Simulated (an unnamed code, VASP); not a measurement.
# Cross-check of AlGaP2 between VASP and the unnamed code

One calculation is typed for both programs; each brings its own data sets. How far apart do they land? The cell is generated by rule, not measured, and may not be a known phase. The cell is taken from a series of runs on this material, whose earlier steps may have relaxed, scaled, displaced or heated it; both programs get it as it stands.

Calculated with the unnamed code; plane waves, with VASP 6.6.1 beside it; LDA.

The structure was built from a prototype and need not be the compound's stable phase.

## (1) Set-up

It takes space group P-4m2 (No. 115, tetragonal). Conventional cell: a = 3.831 Å, b = 3.831 Å, c = 10.812 Å, α = 90.00°, β = 90.00°, γ = 90.00°. Ga has 4 P at 2.34 Å nearest. Nearest to P lie 4 Ga at 2.34 Å. Nearest to P lie 2 Ga at 2.34 Å and 2 Al at 2.35 Å. Nearest to P lie 4 Al at 2.35 Å. Nearest to Al lie 4 P at 2.35 Å. It derives from GaP. Farther neighbours are not listed.

## (2) the unnamed code: G0W0 gap, LDA

The unnamed code runs on its default PAW (the set named soft_2) files.

Quasiparticle shifts depend on high empty states and on the cores, so they are the hardest test of two PAW sets.

File input.yaml:

```yaml
crystal:
  lattice:
    - [3.8306880266, 0.0, 0.0]
    - [0.0, 3.8306880266, 0.0]
    - [0.0, 0.0, 10.8117219548]
  atoms:
    - { symbol: Ga, position: [0.0, 0.0, 0.0634413877] }
    - { symbol: P, position: [0.5, 0.0, 0.1875] }
    - { symbol: Ga, position: [0.5, 0.5, 0.3115586123] }
    - { symbol: P, position: [0.0, 0.5, 0.4361036977] }
    - { symbol: Al, position: [0.0, 0.0, 0.5616121152] }
    - { symbol: P, position: [0.5, 0.0, 0.6875] }
    - { symbol: Al, position: [0.5, 0.5, 0.8133878848] }
    - { symbol: P, position: [0.0, 0.5, 0.9388963023] }
kpoints:
  mp_grid: { grid: [4, 4, 1] }
hamiltonian:
  xc: lda
scf:
  occupations: { method: fixed }
gw:
  n_empty_bands: 170
  ecut_chi: 141.5
  qp_bands: [v2, c2]
  qp_kpoints: [[0.0, 0.0, 0.0], [0.5, 0.5, 0.0]]
  screening: { model: contour_deformation }
```

Started as:

```
$ dft run input.yaml --threads 4 --pin off --max-ram 17510MiB --backend cpu --events-out ev --progress --plain --runs-dir out
```

Numbers of over 12 decimals in the logs are rounded to 6 here.

The log of the run:

```text
Engine: dft, aarch64-unknown-linux-gnu
Pseudopotentials: kind: paw
Pseudopotential: Ga, paw, valence charge 13, recommended cutoff 420 eV (normal), Ga.paw
Pseudopotential: P, paw, valence charge 5, recommended cutoff 420 eV (normal), P.paw
Pseudopotential: Al, paw, valence charge 3, recommended cutoff 420 eV (normal), Al.paw
Functional definition: SPW92
  exchange = slater_x
  correlation = pw_c
Crystal: 8 atoms, lattice volume = 158.653 Å³
Basis set: ecut = 420 eV, 3061 PW (Γ)
Bands: 34, of which v1, the nominal top of the filled ones, is band 26 counted from 1 (25 counted from 0)
Symmetry: 8 space group operations
Space group: P-4m2 (ITA 115), of the structure as read, at distance tolerance 5.4e-5 Å
k-points: 6 of 16
Non-local potential: Ga, projectors of the file, l = 0: 2, l = 1: 2, l = 2: 3, l = 3: 1
Non-local potential: P, projectors of the file, l = 0: 2, l = 1: 2, l = 2: 2
Non-local potential: Al, projectors of the file, l = 0: 2, l = 1: 2, l = 2: 1
PAW form: soft (Blöchl's): semilocal exchange-correlation on the pseudo side does not see the compensation charge
PAW frozen core: Ga, regenerated for the run's functional, and the local potential with it (the file was generated under x = pbe(κ = 0.804, μ = 0.219515), c = pbe(β = 0.066725))
PAW frozen core: P, regenerated for the run's functional, and the local potential with it (the file was generated under x = pbe(κ = 0.804, μ = 0.219515), c = pbe(β = 0.066725))
PAW frozen core: Al, regenerated for the run's functional, and the local potential with it (the file was generated under x = pbe(κ = 0.804, μ = 0.219515), c = pbe(β = 0.066725))
PAW one-centre angular grid: Ga, 590 points (default); XC on 64 Gauss nodes
PAW one-centre angular grid: P, 110 points (default); XC on 64 Gauss nodes
PAW one-centre angular grid: Al, 110 points (default); XC on 64 Gauss nodes
Initial density: superposition of atomic densities (neutral atoms: chi_scale 0, normalization atom), corrected by the library's trained network
Initial wavefunctions: pseudopotential atomic-orbital guess
Functional: x = slater, c = lda
SCF iter   1: F=—  HF=-11347.422286 eV  |F-HF|=—  |Δ(HF+E_count)|=         —  Δρ=5.24e-3  dr2=4.74e-2  ethr=1.77e-3  ⟨swp⟩=6.3  Hψ=840  notcnv=0  defer=32
preconditioner: auto → Resta (q_TF=auto, 2.265 Å⁻¹)  ε∞=4.0  [insulator: Δε(μ)=1.347 eV  Ē_g=12.352 eV  n_scr=26 (ndim 8)  ℏωp=21.3 eV  f_vac=0.000  ε∞_Penn≈4.0]
SCF iter   2: F=—  HF=-11347.411448 eV  |F-HF|=—  |Δ(HF+E_count)|=   1.08e-2  Δρ=2.60e-3  dr2=8.78e-3  ethr=9.11e-5  ⟨swp⟩=2.7  Hψ=313  notcnv=0  defer=36
SCF iter   3: F=—  HF=-11347.409262 eV  |F-HF|=—  |Δ(HF+E_count)|=   2.19e-3  Δρ=5.61e-4  dr2=5.87e-4  ethr=1.69e-5  ⟨swp⟩=2.5  Hψ=270  notcnv=0  defer=36
SCF iter   4: F=—  HF=-11347.409197 eV  |F-HF|=—  |Δ(HF+E_count)|=   6.46e-5  Δρ=1.58e-4  dr2=4.22e-5  ethr=1.13e-6  ⟨swp⟩=2.3  Hψ=344  notcnv=0  defer=36
SCF iter   5: F=—  HF=-11347.409196 eV  |F-HF|=—  |Δ(HF+E_count)|=   1.21e-6  Δρ=6.68e-5  dr2=7.65e-6  ethr=8.12e-8  ⟨swp⟩=2.0  Hψ=341  notcnv=0  defer=35
SCF iter   6: F=—  HF=-11347.409192 eV  |F-HF|=—  |Δ(HF+E_count)|=   3.82e-6  Δρ=2.25e-5  dr2=9.31e-7  ethr=1.47e-8  ⟨swp⟩=2.0  Hψ=338  notcnv=0  defer=35
SCF iter   7: F=-11347.409193 eV  HF=-11347.409193 eV  |F-HF|=6.53e-9  |Δ(HF+E_count)|=   1.11e-7  Δρ=5.26e-6  dr2=5.57e-8  ethr=1.92e-10  ⟨swp⟩=11.7  Hψ=1125  notcnv=0
SCF 1 converged in 7 iterations: F = -11347.409193 eV  dr2 = 5.57e-8
  greatest PAW one-centre occupation: 0.994 electrons in one spin orbital (limit 2), on the Ga atom at site 0 (counted from 0), in its partial waves of l = 2
NSCF: frozen V_eff on 6 k-points
G₀W₀ screening: q 1/6
[... further progress lines ...]
NSCF: frozen V_eff on 1 k-points
NSCF: frozen V_eff on 1 k-points
[...]
SCF converged after 7 iterations
Free energy (F): -11347.409193 eV
Harris-Foulkes:  -11347.409193 eV  (|F-HF|=6.53e-9)
Internal energy: -11347.409193 eV  (E = F + TS)
E sigma→0 (E₀):  -11347.409193 eV
Fermi energy:    6.135879 eV
--- Per-component energies (eV) ---
  E_band       = -126.521274
  E_kinetic    = 565.022053
  E_local      = -5988.933874  (includes V_loc(G=0)·N_el)
  E_nonlocal   = 1017.981857
  E_hartree    = 2785.630992
  E_xc         = -463.117232
  E_vxc        = -422.002711  (∫ρ·V_xc dr)
  E_paw        = -6873.357489  (= ΣΔE_a)
  E_vpaw       = -869.856698  (= ΣTr[D̂ρ^β])
  E_aug_tail   = -0.000233  (compensation charges beyond the density's cutoff)
  E_ewald      = -2394.673066
  E_core_change = 4.037799  (= ΣΔE_core)
  E_smearing   = -0.000000  (= −TS)
  E_closure    = 0.000000  (closes the sum)
  Σ components = -11347.409193   (vs F -11347.409193, Δ=0.00e0)
--- Band table (eV; the first three rows and the last of 6) ---
  k-point 0: bands = [... 22 lower, 4.5804, 6.1282, 6.1359, 6.1359, 7.5130, 8.0060, 8.2555, 8.5621, ... 4 higher]
  k-point 1: bands = [... 22 lower, 4.8242, 4.8411, 4.9380, 5.9188, 8.2334, 9.0206, 9.1472, 9.8511, ... 4 higher]
  k-point 2: bands = [... 22 lower, 5.1502, 5.1533, 5.1586, 5.1677, 8.1970, 8.2323, 9.5461, 9.5546, ... 4 higher]
  k-point 5: bands = [... 22 lower, 3.6502, 3.6511, 3.6562, 3.6562, 7.4950, 7.5431, 8.0889, 8.0889, ... 4 higher]
--- G₀W₀: contour deformation, 6 samples at zero and on the imaginary axis and 1 off it, 16 q-points, 170 empty bands' worth ---
  eigenvalues of the whole cell's RPA ε∞ on this k-mesh (on a slab, of 1 + 4πα/V) = 10.2882, 12.0709, 12.0709; static W/v taken at q = 0 is 0.088950
    ik  band        ε_KS         Σx   Σc(E_QP)       V_xc       Z   E_QP_lin       E_QP  E_QP is
     0    25      6.1359   -16.8158     1.6812   -14.9748  0.7612     5.9757     5.9760  root
     0    26      6.1359   -16.8158     1.6812   -14.9748  0.7612     5.9757     5.9760  root
     0    27      7.5130    -6.0229    -3.7110   -10.1601  0.7871     7.9413     7.9392  root
     0    28      8.0060    -7.3146    -3.7818   -11.7179  0.7827     8.6322     8.6275  root
     5    25      3.6562   -15.9365     2.4413   -13.2133  0.7401     3.3727     3.3742  root
     5    26      3.6562   -15.9365     2.4413   -13.2133  0.7401     3.3727     3.3742  root
     5    27      7.4950    -6.0280    -3.6525   -10.0978  0.7879     7.9143     7.9123  root
     5    28      7.5431    -6.1571    -3.6568   -10.2298  0.7882     7.9610     7.9591  root
```

It took 28 s on 4 threads of Arm Neoverse V1, shared host; peak memory 1.1 GiB.

## (3) VASP: G0W0 gap, LDA

The same cell, functional (in two slightly different forms) and mesh now go to VASP, with its own data sets.

Lines of VASP's logs that name or quote its potential files are left out.

The run reads the wave functions of an earlier VASP run, which isn't shown here.

File INCAR:

```
SYSTEM = AlGaP2
PREC = Accurate
ENCUT = 430
ISMEAR = 0
SIGMA = 0.01
LREAL = .FALSE.
GGA = CA
NBANDS = 196
ALGO = EVGW0
NELMGW = 1
ENCUTGW = 141.5
NOMEGA = 64
PRECFOCK = Fast
NBANDSGW = 34
LWAVE = .FALSE.
LCHARG = .FALSE.
```

File POSCAR:

```
AlGaP2
1.0
    3.8306880266      0.0000000000      0.0000000000
    0.0000000000      3.8306880266      0.0000000000
    0.0000000000      0.0000000000     10.8117219548
Ga P Al
2 4 2
Direct
    0.0000000000      0.0000000000      0.0634413877
    0.5000000000      0.5000000000      0.3115586123
    0.5000000000      0.0000000000      0.1875000000
    0.0000000000      0.5000000000      0.4361036977
    0.5000000000      0.0000000000      0.6875000000
    0.0000000000      0.5000000000      0.9388963023
    0.0000000000      0.0000000000      0.5616121152
    0.5000000000      0.5000000000      0.8133878848
```

File KPOINTS:

```
Automatic mesh
0
Gamma
4 4 1
0 0 0
```

Potentials, in the order of the species: Ga_d_GW, P_GW and Al_GW (LDA family, release 64).

Started as:

```
$ export OMP_NUM_THREADS=3
$ mpirun -np 1 vasp_std
```

The log of the run:

```text
[banner, memory and clock lines left out]
running    1 mpi-ranks, on    1 nodes
 distrk:  each k-point on    1 cores,    1 groups
 distr:  one band on    1 cores,    1 groups
 Offloading initialized ...    1 GPUs detected
 POSCAR found type information on POSCAR GaP Al
 POSCAR found :  3 types and       8 ions
|                                                                             |
|           W    W    AA    RRRRR   N    N  II  N    N   GGGG   !!!           |
|           W    W   A  A   R    R  NN   N  II  NN   N  G    G  !!!           |
|           W    W  A    A  R    R  N N  N  II  N N  N  G       !!!           |
|           W WW W  AAAAAA  RRRRR   N  N N  II  N  N N  G  GGG   !            |
|           WW  WW  A    A  R   R   N   NN  II  N   NN  G    G                |
|           W    W  A    A  R    R  N    N  II  N    N   GGGG   !!!           |
|                                                                             |
|     The default for ENCUTGWSOFT is different in this version of VASP.       |
|     please manually set ENCUTGWSOFT =141.5 in the INCAR file.               |
|                                                                             |

 LDA part: xc-table for (Slater(with rela. corr.)+CA(PZ))
 , standard interpolation
 found WAVECAR, reading the header
 POSCAR, INCAR and KPOINTS ok, starting setup
 FFT: planning ... GRIDC
 FFT: planning ... GRID_SOFT
 FFT: planning ... GRID
 reading WAVECAR
 the WAVECAR file was read successfully
 initial charge from wavefunction

 The Fermi energy was updated, please check that it is located mid-gap
 values below the HOMO (VB) or above the LUMO (CB) will cause erroneous energies
 E-fermi :   4.8878

 calculate exact exchange contribution
 the WAVEDER file was read successfully
energies w=
    0.000    0.000    0.445    0.000    0.890    0.000    1.332    0.000
    1.772    0.000    2.208    0.000    2.639    0.000    3.065    0.000
    3.486    0.000    3.902    0.000    4.311    0.000    4.715    0.000
    5.114    0.000    5.507    0.000    5.895    0.000    6.278    0.000
    6.658    0.000    7.034    0.000    7.407    0.000    7.779    0.000
    8.148    0.000    8.518    0.000    8.887    0.000    9.258    0.000
    9.630    0.000   10.006    0.000   10.385    0.000   10.770    0.000
   11.161    0.000   11.559    0.000   11.966    0.000   12.384    0.000
   12.814    0.000   13.258    0.000   13.718    0.000   14.196    0.000
   14.694    0.000   15.217    0.000   15.767    0.000   16.347    0.000
   16.963    0.000   17.619    0.000   18.322    0.000   19.078    0.000
   19.897    0.000   20.787    0.000   21.763    0.000   22.838    0.000
   24.031    0.000   25.366    0.000   26.872    0.000   28.585    0.000
   30.557    0.000   32.850    0.000   35.555    0.000   38.793    0.000
   42.740    0.000   47.658    0.000   53.951    0.000   62.282    0.000
   73.818    0.000   90.817    0.000  118.309    0.000  170.202    0.000
 responsefunction array rank=     624
 LDA part: xc-table for (Slater(with rela. corr.)+CA(PZ))
 , standard interpolation

 allocating  64 responsefunctions rank=   624
 shmem allocating  64 responsefunctions rank=   624
 response function shared by NCSHMEM nodes    1
 Doing            64  frequencies on each core in blocks of            64
NQ=   1    0.0000    0.0000    0.0000,
|.........|.........|.........|.........|.........|.........|.........|.........
 performed        221000 updates of chi_q(r,r)
 total number of BLAS operations        674.30 Gflops
NQ=   2    0.2500    0.0000    0.0000,
|.........|.........|.........|.........|.........|.........|.........|.........
 performed        549000 updates of chi_q(r,r)
 total number of BLAS operations       1647.59 Gflops
NQ=   3    0.5000    0.0000    0.0000,
|.........|.........|.........|.........|.........|.........|.........|.........
 performed        810000 updates of chi_q(r,r)
 total number of BLAS operations       2461.83 Gflops
NQ=   4    0.2500    0.2500    0.0000,
|.........|.........|.........|.........|.........|.........|.........|.........
 performed       1164000 updates of chi_q(r,r)
 total number of BLAS operations       3542.03 Gflops
NQ=   5    0.5000    0.2500    0.0000,
|.........|.........|.........|.........|.........|.........|.........|.........
 performed       1492000 updates of chi_q(r,r)
 total number of BLAS operations       4467.96 Gflops
NQ=   6    0.5000    0.5000    0.0000,
|.........|.........|.........|.........|.........|.........|.........|.........
 performed       1713000 updates of chi_q(r,r)
 total number of BLAS operations       5131.38 Gflops
 resolving degeneracies of screened two electron integrals

 calculate QP shifts <psi_nk| G(iteration)W_0 |psi_nk>: iteration 1
 entering main loop
```

(Part 1 of 2 ends here.)

[Lines on the potential files, build, host, timing and source positions are cut from VASP's logs without a mark.]

[Logs are printed without paths, hosts, clocks, repeated set-up lines and the standing remarks that a program may print on its own settings, such as how far it seeks lower states.]

[Hosts, paths, dates, database ids (printed as entryN), source tags and the programs' standing remarks are cut or masked in the printed files.]

[VASP runs that did not converge can be left out without a line of their own.]
